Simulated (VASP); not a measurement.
VASP runs on CoSi2 (space group Fm-3m) share one base input (LDA (Ceperley-Alder, Perdew-Zunger), plane waves, VASP's LDA PAW potentials (set 64)) and change the settings named in each case.

**KPOINTS**
```
K-points
0
G
 9 9 9
```

**INCAR**
```
SYSTEM = CoSi2
PREC = Accurate; ENCUT = 300; LREAL = F
LASPH = T
EDIFF = 1E-6; NELM = 100; ALGO = Normal
LMAXMIX = 4
ISMEAR = -1; SIGMA = 0.1
ISIF = 2
LWAVE = F; LCHARG = F
```

File POSCAR:
```
CoSi2
3.7811640
  0.0000000000   0.7071068592   0.7071068592
  0.7071068592   0.0000000000   0.7071068592
  0.7071068592   0.7071068592   0.0000000000
Co Si
1 2
Direct
  0.0000000000   0.0000000000   0.0000000000
  0.7500000000   0.7500000000   0.7500000000
  0.2500000000   0.2500000000   0.2500000000
```

POTCAR, in this order: Co Si (LDA.64 set). Program: vasp_std.

| change | pressure (GPa) |
|---|---|
| base run | -7.59 |
| ISPIN = 2, another spin-polarised start | -7.57 |
| ISPIN = 2, another spin-polarised start | -7.57 |
| ISPIN = 2, another spin-polarised start | -7.54 |
| ISPIN = 2, another spin-polarised start | -7.54 |
| GGA_COMPAT = .FALSE., LNONCOLLINEAR = .TRUE., another spin-polarised start, program vasp_ncl | -7.51 |
| NBANDS = 9 | -7.60 |
| NBANDS = 10 | -7.59 |
| NBANDS = 11 | -7.58 |
| NBANDS = 13 | -7.57 |
| NBANDS = 17 | -7.62 |
| NBANDS = 25 | -7.58 |
| NBANDS = 41 | -7.59 |
All rows lie between -7.62 and -7.51 GPa, and the pressure follows no trend with NBANDS. Differences this small are to be read as numerical scatter, not as effects of the settings. At this cut-off the stress carries a Pulay error, which pulls relaxed volumes low.

The structure comes from a computed database's CoSi2 entry; how it stands against other phases isn't given here. The cell was not relaxed at this level, and it may have been scaled. The base run and the NBANDS runs are not spin-polarised; with an odd electron count, that forces a metal. The spin-polarised starts differ in the initial moment on Co, from 0.15 to 4.5 μB. The non-collinear run started from 3 μB on Co and ended without a moment.
